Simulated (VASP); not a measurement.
VASP runs on Li2O (antifluorite) share one base input (PBE GGA, plane waves, VASP's PBE PAW potentials (set 64)) and change the settings named in each case.

POSCAR:
```
Li2O
1
    0.0000000000     2.3562000000     2.3562000000
    2.3562000000     0.0000000000     2.3562000000
    2.3562000000     2.3562000000     0.0000000000
Li O
2 1
Direct
  0.2500000000   0.2500000000   0.2500000000
  0.7500000000   0.7500000000   0.7500000000
  0.0000000000   0.0000000000   0.0000000000
```

### INCAR
```
SYSTEM = Li2O
PREC = Accurate
ENCUT = 520
EDIFF = 1E-6
NELM = 100
ALGO = Normal
LREAL = .FALSE.
LASPH = .TRUE.
ISMEAR = 0
SIGMA = 0.05
GGA = PE
LWAVE = .FALSE.
LCHARG = .FALSE.
ISIF = 2
```

File KPOINTS:
```
Automatic mesh
0
Gamma
7 7 7
0 0 0
```

POTCAR, in this order: Li_sv O (PBE.64 set). Program: vasp_std.

```json
[
 {"change": "base run", "E(σ→0) (eV/atom)": "-4.7771", "−TS (eV)": "0.0000"},
 {"change": "NELECT = 11.5", "E(σ→0) (eV/atom)": "-4.8613", "−TS (eV)": "-0.0045"},
 {"change": "NELECT = 11.9", "E(σ→0) (eV/atom)": "___", "−TS (eV)": "___"},
 {"change": "NELECT = 11.98", "E(σ→0) (eV/atom)": "-4.7839", "−TS (eV)": "-0.0006"},
 {"change": "NELECT = 12.02", "E(σ→0) (eV/atom)": "-4.7374", "−TS (eV)": "-0.0005"},
 {"change": "NELECT = 12.1", "E(σ→0) (eV/atom)": "___", "−TS (eV)": "___"},
 {"change": "NELECT = 12.5", "E(σ→0) (eV/atom)": "-3.7228", "−TS (eV)": "-0.0027"}
]
```

### Question
What belongs in the gaps?

### Answer

- NELECT = 11.9, E(σ→0) (eV/atom): -4.8074
- NELECT = 11.9, −TS (eV): -0.0022
- NELECT = 12.1, E(σ→0) (eV/atom): -4.5721
- NELECT = 12.1, −TS (eV): -0.0017

Charged cells carry a uniform compensating background. Their energies depend on the arbitrary zero of the cell's average potential, so a lower energy with fewer electrons doesn't mean that the crystal gives up electrons by itself.

Left out are runs that ran out of time, are held back, or changed the cell or the kind of run, fixed moments of cells without a moment, rows past the twelfth, gaps on odd meshes, pressures of charged cells and columns that move by less than the noise.

The compound is Li2O in the antifluorite structure. The cell was not relaxed at this level.
